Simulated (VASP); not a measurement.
# BaBiB4 (P6/mmm) in VASP: a series of runs

Runs on BaBiB4. Level: PBE. Tasks: relaxation of cell and atoms, single point.

All numbers are computed with VASP 6.6.1; they aren't measurements. Logs are shortened: lines on timing, memory, paths and dates and some standing lists are left out, and cuts for length are marked.

## 1. Starting point

The structure is hexagonal, space group P6/mmm (No. 191). Conventional cell: a = 3.070 Å, b = 3.070 Å, c = 7.136 Å, α = 90.00°, β = 90.00°, γ = 120.00°. Ba (site symmetry 6/mmm) has 12 B at 2.66 Å as nearest neighbours. Around B (site symmetry 3m) lie 3 B at 1.77 Å. Around Bi (site symmetry 6/mmm) lie 12 B at 2.38 Å.

The cell was built by a generator and needn't be a form met in nature.

## 2. Relaxation of cell and atoms, PBE

Input file INCAR:

```
SYSTEM = BaBiB4
PREC = Accurate ; ENCUT = 600
EDIFF = 1E-6 ; ISMEAR = 0
SIGMA = 0.1 ; LREAL = .FALSE.
LASPH = .TRUE. ; NELM = 100
ALGO = Fast ; ISIF = 3
LWAVE = .FALSE. ; LCHARG = .FALSE.
GGA = PE ; IBRION = 2
NSW = 90 ; EDIFFG = -0.04
```

Input file KPOINTS:

```
regular mesh
0
G
  6 6 4
  0 0 0
```

Input file POSCAR:

```
BaBiB4
1.0
    3.0695082000      0.0000000000      0.0000000000
   -1.5347541000      2.6582720800      0.0000000000
    0.0000000000      0.0000000000      7.1358779400
Ba B Bi
1 4 1
Direct
    0.0000000000      0.0000000000      0.5000000000
    0.3333333300      0.6666666700      0.7779863500
    0.6666666700      0.3333333300      0.7779863500
    0.3333333300      0.6666666700      0.2220136500
    0.6666666700      0.3333333300      0.2220136500
    0.0000000000      0.0000000000      0.0000000000
```

Potentials or basis: VASP PAW PBE potentials, release 64 (Ba_sv, B, Bi_d).

Command:

```console
cat potpaw_PBE.64/Ba_sv/POTCAR potpaw_PBE.64/B/POTCAR potpaw_PBE.64/Bi_d/POTCAR > POTCAR
mpirun -np 1 vasp_std > vasp.out
```

OUTCAR:

```text
SYSTEM = BaBiB4
   PREC = Accurate
   ENCUT = 600
   EDIFF = 1E-6
   ISMEAR = 0
   LREAL = .FALSE.
   LASPH = .TRUE.
   NELM = 100
   ISIF = 3
   GGA = PE
   IBRION = 2
   NSW = 90
   EDIFFG = -0.04

 ion  position               nearest neighbor table
   1  0.000  0.000  0.500-   2 2.66   3 2.66   4 2.66   5 2.66   3 2.66   5 2.66   2 2.66   4 2.66
                             3 2.66   5 2.66   2 2.66   4 2.66   6 3.57   6 3.57
   2  0.333  0.667  0.778-   3 1.77   3 1.77   3 1.77   6 2.38   6 2.38   6 2.38   1 2.66   1 2.66
                             1 2.66
   3  0.667  0.333  0.778-   2 1.77   2 1.77   2 1.77   6 2.38   6 2.38   6 2.38   1 2.66   1 2.66
                             1 2.66
   4  0.333  0.667  0.222-   5 1.77   5 1.77   5 1.77   6 2.38   6 2.38   6 2.38   1 2.66   1 2.66
                             1 2.66
   5  0.667  0.333  0.222-   4 1.77   4 1.77   4 1.77   6 2.38   6 2.38   6 2.38   1 2.66   1 2.66
                             1 2.66
   6  0.000  0.000  0.000-   2 2.38   3 2.38   4 2.38   5 2.38   3 2.38   5 2.38   2 2.38   4 2.38
                             3 2.38   5 2.38   2 2.38   4 2.38   1 3.57   1 3.57

  LATTYP: Found a hexagonal cell.
 ALAT       =     3.0695082000
 C/A-ratio  =     2.3247626248

  Lattice vectors:

 A1 = (   3.0695082000,   0.0000000000,   0.0000000000)
 A2 = (  -1.5347541000,   2.6582720800,   0.0000000000)
 A3 = (   0.0000000000,   0.0000000000,   7.1358779400)

Analysis of symmetry for initial positions (statically):
=====================================================================
 Subroutine PRICEL returns:
 Original cell was already a primitive cell.

 Routine SETGRP: Setting up the symmetry group for a
 hexagonal supercell.

 Subroutine GETGRP returns: Found 24 space group operations
 (whereof 24 operations were pure point group operations)
 out of a pool of 24 trial point group operations.

The static configuration has the point symmetry D_6h.

Analysis of symmetry for dynamics (positions and initial velocities):
=====================================================================
 Subroutine PRICEL returns:
 Original cell was already a primitive cell.

 Routine SETGRP: Setting up the symmetry group for a
 hexagonal supercell.

 Subroutine GETGRP returns: Found 24 space group operations
 (whereof 24 operations were pure point group operations)
 out of a pool of 24 trial point group operations.

The dynamic configuration has the point symmetry D_6h.

 Subroutine INISYM returns: Found 24 space group operations
 (whereof 24 operations are pure point group operations),
 and found     1 'primitive' translations

----------------------------------------------------------------------------------------

[... 89 lines left out ...]
   ICHARG =      2    charge: 1-file 2-atom 10-const
   ISPIN  =      1    spin polarized calculation?
   LNONCOLLINEAR =      F non collinear calculations
   LSORBIT =      F    spin-orbit coupling
   LASPH  =      T    aspherical Exc in radial PAW
   ENCUT  =  600.0 eV  44.10 Ry    6.64 a.u.   6.13  6.13 14.25*2*pi/ulx,y,z
   NELM   =    100;   NELMIN=  2; NELMDL= -5     # of ELM steps
   EDIFF  = 0.1E-05   stopping-criterion for ELM
   LREAL  =      F    real-space projection
   EDIFFG = -.4E-01   stopping-criterion for IOM
   NSW    =     90    number of steps for IOM
   IBRION =      2    ionic relax: 0-MD 1-quasi-New 2-CG
   NFREE  =      1    steps in history (QN), initial steepest desc. (CG)
   ISIF   =      3    stress and relaxation
   ISYM   =      2    0-nonsym 1-usesym 2-fastsym
   POTIM  = 0.5000    time-step for ionic-motion
   TEBEG  =    0.0;   TEEND  =   0.0 temperature during run
   PSTRESS=    0.0 pullay stress
   NELECT =      37.0000    total number of electrons
   NUPDOWN=      -1.0000    fix difference up-down
   EMIN   =  10.00;   EMAX   =-10.00  energy-range for DOS
   EFERMI =   0.00;   METHOD = LEGACY
   ISMEAR =     0;   SIGMA  =   0.10  broadening in eV -4-tet -1-fermi 0-gaus
   EFERMI_NEDOS =   21; number of points for ismear=-14 and -15
   IALGO  =     68    algorithm
   IMIX   =      4    mixing-type and parameters
     AMIX     =   0.40;   BMIX     =  1.00
     AMIX_MAG =   1.60;   BMIX_MAG =  1.00
  volume/ion in A,a.u.               =       9.70        65.49
  Fermi-wavevector in a.u.,A,eV,Ry     =   1.407463  2.659719 26.952474  1.980951
  Thomas-Fermi vector in A             =   2.529719
   LORBIT       =      0    0 simple, 1 ext, 2 COOP (PROOUT), +10 PAW based schemes
   GGA     = PE    functional components
   LHFCALC =     F    Hartree Fock is set to
   AEXX    =    0.0000 exact exchange contribution
   IVDW    =     0    specifies the selected vdW correction
   LEPSILON=     F    determine dielectric tensor
   LRPA    =     F    only Hartree local field effects (RPA)
 conjugate gradient relaxation of ions
 non-spin polarized calculation
 RMM-DIIS sequential band-by-band and
 Gauss-broadening in eV      SIGMA  =   0.10
  energy-cutoff  :      600.00
  volume of cell :       58.23
 maximum number of plane-waves:      1974
 NGX is ok and might be reduce to    28
   NGX = 13   NGY = 13   NGZ = 29

--------------------------------------- Ionic step        1  -------------------------------------------

 number of electron      37.0000003 magnetization

 Free energy of the ion-electron system (eV)
  ---------------------------------------------------
  ext. energy  EPLUGINS =         0.00000000
  ---------------------------------------------------
  free energy    TOTEN  =       -21.21087312 eV

  energy without entropy =      -21.19362122  energy(sigma->0) =      -21.20224717

 E-fermi :  11.6482     XC(G=0): -13.0142

 val. band max:       11.5179377459   @ k =   0.3333   0.1667   0.0000
 cond. band min:      11.6601114736   @ k =   0.1667   0.0000   0.2500
 fundamental gap:      0.1421737277
 Fermi energy:        11.6482327075
[... 1168 lines left out ...]
  FREE ENERGIE OF THE ION-ELECTRON SYSTEM (eV)
  ---------------------------------------------------
  free  energy   TOTEN  =       -28.8256302444 eV

  energy  without entropy=      -28.8174270657  energy(sigma->0) =      -28.82152866

[... ionic steps 4 to 9 ...]

--------------------------------------- Ionic step       10  -------------------------------------------

 number of electron      37.0000009 magnetization

------------------------ aborting loop because EDIFF is reached ----------------------------------------
[... 75 lines left out ...]
--------------------------------------- Ionic step       12  -------------------------------------------

 number of electron      37.0000010 magnetization

 Free energy of the ion-electron system (eV)
  ---------------------------------------------------
  ext. energy  EPLUGINS =         0.00000000
  ---------------------------------------------------
  free energy    TOTEN  =       -29.23029848 eV

  energy without entropy =      -29.22713163  energy(sigma->0) =      -29.22871505

 E-fermi :   6.5530     XC(G=0): -11.0823

 val. band max:        6.4967296258   @ k =   0.5000   0.0000   0.5000
 cond. band min:       6.6132602211   @ k =   0.3333   0.3333   0.2500
 fundamental gap:      0.1165305954
 Fermi energy:         6.5529945528
[... 556 lines left out ...]
  FREE ENERGIE OF THE ION-ELECTRON SYSTEM (eV)
  ---------------------------------------------------
  free  energy   TOTEN  =       -29.2302984756 eV

  energy  without entropy=      -29.2271316339  energy(sigma->0) =      -29.22871505

 reached required accuracy - stopping structural energy minimisation
```

CONTCAR:

```text
BaBiB4
   1.00000000000000
     3.2969348164853116    0.0000000000000000    0.0000000000000000
    -1.6484674082426558    2.8552293076785675    0.0000000000000000
     0.0000000000000000   -0.0000000000000000    9.2323141050854129
  Ba              B               Bi
     1     4     1
Direct
     0.0000000000000000    0.0000000000000000    0.5000000000000000
     0.3333333300000021    0.6666666699999979    0.7636827834959412
     0.6666666699999979    0.3333333300000021    0.7636827834959412
     0.3333333300000021    0.6666666699999979    0.2363172165040589
     0.6666666699999979    0.3333333300000021    0.2363172165040589
     0.0000000000000000    0.0000000000000000    0.0000000000000000

  0.00000000E+00  0.00000000E+00  0.00000000E+00
  0.00000000E+00  0.00000000E+00  0.00000000E+00
  0.00000000E+00  0.00000000E+00  0.00000000E+00
  0.00000000E+00  0.00000000E+00  0.00000000E+00
  0.00000000E+00  0.00000000E+00  0.00000000E+00
  0.00000000E+00  0.00000000E+00  0.00000000E+00
```

Run time: 21 min. Hardware: 1 thread of Intel Xeon Platinum 8175M at 2.50GHz (Skylake/Cascade Lake), shared host; peak memory 0.25 GiB.

What came out:

| Property | Result |
| --- | --- |
| Free energy | -29.2303 eV |
| Relaxed volume | 14.48 Å³/atom |
| Relaxed cell | a = 3.297 Å, b = 3.297 Å, c = 9.232 Å, α = 90.00°, β = 90.00°, γ = 120.00° |
| Space group after relaxing (to 0.05 Å) | P6/mmm (No. 191) |
| Energy gained by relaxing | 1336.6 meV/atom |
| Ionic steps | 12 |
| Pressure after relaxing | 0.0 GPa |
| Band gap on the k mesh | none (metal or under the smearing width) |

Forces in eV/Å, atoms in the order of the input:
```
Ba   0.000  0.000  0.000
B    0.000  0.000 -0.003
B    0.000  0.000 -0.003
B    0.000  0.000  0.003
B    0.000  0.000  0.003
Bi   0.000  0.000  0.000
```

The path:
| step | energy change (eV) | largest force (eV/Å) | pressure (GPa) | volume (Å³) |
| --- | --- | --- | --- | --- |
| 1 | 0.0000 | 1.6362 | 103.12 | 58.23 |
| 2 | -4.1938 | 0.0443 | -19.48 | 127.54 |
| 3 | -7.6148 | 0.2821 | -2.04 | 89.09 |
| 4 | -7.6128 | 0.2710 | -2.85 | 89.80 |
| 5 | -7.9371 | 0.2246 | -1.40 | 88.14 |
| 6 | -8.0008 | 0.1795 | 0.49 | 86.77 |
| 7 | -8.0036 | 0.1878 | 0.08 | 87.03 |
| 8 | -8.0036 | 0.1856 | 0.17 | 86.97 |
| 9 | -8.0099 | 0.1416 | -0.07 | 87.11 |
| 10 | -8.0176 | 0.0213 | -0.74 | 87.52 |
| 11 | -8.0176 | 0.0179 | 0.85 | 86.29 |
| 12 | -8.0194 | 0.0026 | 0.04 | 86.91 |

Final structure:
```
CELL_PARAMETERS angstrom
3.29693 0.00000 0.00000
-1.64847 2.85523 0.00000
0.00000 0.00000 9.23231
ATOMIC_POSITIONS crystal
Ba 0.00000 0.00000 0.50000
B 0.33333 0.66667 0.76368
B 0.66667 0.33333 0.76368
B 0.33333 0.66667 0.23632
B 0.66667 0.33333 0.23632
Bi 0.00000 0.00000 0.00000
```

Levels at points of the mesh, in eV from the Fermi level:
| k point | band 14 | band 15 | band 16 | band 17 | band 18 | band 19 | band 20 | band 21 | band 22 |
| --- | --- | --- | --- | --- | --- | --- | --- | --- | --- |
| (0.00, 0.00, 0.00) | -1.37 | 0.24 | 0.24 | 0.41 | 0.41 | 0.86 | 3.60 | 3.60 | 4.28 |
| (0.50, 0.00, 0.00) | -5.19 | -4.01 | -1.99 | -1.88 | -1.72 | -1.00 | 0.55 | 2.29 | 3.80 |
| (0.00, 0.00, 0.50) | 0.11 | 0.24 | 0.24 | 0.35 | 0.41 | 0.41 | 3.60 | 4.07 | 4.07 |
| (0.50, 0.00, 0.50) | -4.86 | -4.55 | -2.18 | -1.58 | -1.47 | -0.06 | 0.67 | 1.17 | 2.58 |

Caveat: the k mesh is coarse (spacing up to 0.39 Å⁻¹), so the values aren't converged; the volume moved by over 15 % at a fixed basis, so the end points are rough; spin-orbit coupling is left out, which moves the levels of the heavy elements.

## 3. Single point, PBE

Input file INCAR:

```
ALGO = Fast
EDIFF = 1E-6
ENCUT = 520
GGA = PE
ISIF = 2
ISMEAR = 0
LASPH = T
LCHARG = F
LREAL = F
LWAVE = F
NBANDS = 28
NELM = 100
PREC = Accurate
SIGMA = 0.1
```

Input file KPOINTS:

```
k-points
0
Gamma
  6 6 4
```

POSCAR is that of step 2.

Potentials or basis: VASP PAW PBE potentials, release 64 (Ba_sv, B, Bi_d).

Command:

```console
cat potpaw_PBE.64/Ba_sv/POTCAR potpaw_PBE.64/B/POTCAR potpaw_PBE.64/Bi_d/POTCAR > POTCAR
mpirun -np 1 vasp_std > vasp.out
```

OUTCAR:

```text
EDIFF = 1E-6
   ENCUT = 520
   GGA = PE
   ISIF = 2
   ISMEAR = 0
   LASPH = T
   LREAL = F
   NELM = 100
   PREC = Accurate

 ion  position               nearest neighbor table
   1  0.000  0.000  0.500-   2 2.66   3 2.66   4 2.66   5 2.66   3 2.66   5 2.66   2 2.66   4 2.66
                             3 2.66   5 2.66   2 2.66   4 2.66   6 3.57   6 3.57
   2  0.333  0.667  0.778-   3 1.77   3 1.77   3 1.77   6 2.38   6 2.38   6 2.38   1 2.66   1 2.66
                             1 2.66
   3  0.667  0.333  0.778-   2 1.77   2 1.77   2 1.77   6 2.38   6 2.38   6 2.38   1 2.66   1 2.66
                             1 2.66
[... 861 lines left out ...]
  -------------------------------------------------------------------------------------
  Total       30.0978172     30.0978172     52.2283160      0.0000000     -0.0000000      0.0000000
  in kB      828.1899223    828.1899234   1437.1462465      0.0000000     -0.0000000      0.0000000
  external PRESSURE =    1031.1753641 kB  Pullay stress =       0.0000000 kB

 VOLUME and BASIS-vectors are now :
 -----------------------------------------------------------------------------
  energy-cutoff  :      520.00
  volume of cell :       58.23
      direct lattice vectors                 reciprocal lattice vectors
     3.069508200  0.000000000  0.000000000     0.325785088  0.188092108  0.000000000
    -1.534754100  2.658272080  0.000000000     0.000000000  0.376184217  0.000000000
     0.000000000  0.000000000  7.135877940     0.000000000  0.000000000  0.140136926

 POSITION                                       TOTAL-FORCE (eV/Angst)
 -----------------------------------------------------------------------------------
      0.00000      0.00000      3.56794         0.000000     -0.000000     -0.000000
     -0.00000      1.77218      5.55162        -0.000000     -0.000000     -1.636943
      1.53475      0.88609      5.55162         0.000000      0.000000     -1.636943
     -0.00000      1.77218      1.58426        -0.000000     -0.000000      1.636943
      1.53475      0.88609      1.58426        -0.000000      0.000000      1.636943
      0.00000      0.00000      0.00000         0.000000     -0.000000     -0.000000
 -----------------------------------------------------------------------------------
    total drift:                                0.000000     -0.000000      0.000000

  FREE ENERGIE OF THE ION-ELECTRON SYSTEM (eV)
  ---------------------------------------------------
  free  energy   TOTEN  =       -21.2063079552 eV

  energy  without entropy=      -21.1890572974  energy(sigma->0) =      -21.19768263
```

Wall time 93 s (1 thread of Intel Xeon Platinum 8175M at 2.50GHz (Skylake/Cascade Lake), shared host); peak memory 0.19 GiB.

What came out:

```
Free energy            : -21.2063 eV
Pressure               : 103.1 GPa
Largest force          : 1.637 eV/Å
Band gap on the k mesh : none (metal or under the smearing width)
```

Forces in eV/Å, atoms in the order of the input:
```
Ba   0.000  0.000  0.000
B    0.000  0.000 -1.637
B    0.000  0.000 -1.637
B    0.000  0.000  1.637
B    0.000  0.000  1.637
Bi   0.000  0.000  0.000
```

Levels at points of the mesh, in eV from the Fermi level:
```csv
k point,band 15,band 16,band 17,band 18,band 19,band 20,band 21,band 22
"(0.00, 0.00, 0.00)",-1.84,-1.84,-1.46,0.46,1.88,1.88,2.40,3.75
"(0.50, 0.00, 0.00)",-4.94,-4.09,-3.80,-2.85,-1.07,0.59,0.85,2.53
"(0.00, 0.00, 0.50)",-2.11,-1.66,-1.66,0.94,1.35,1.35,2.40,3.99
"(0.50, 0.00, 0.50)",-5.80,-3.25,-2.93,-2.75,0.50,1.25,1.29,3.15
```

Caveat: the k mesh is coarse (spacing up to 0.39 Å⁻¹), so the values aren't converged; the pressure on the cell as given is tens of GPa; spin-orbit coupling is left out, which moves the levels of the heavy elements; forces of over 1 eV/Å show positions far from the minimum, so gaps and moduli don't describe the material at rest.
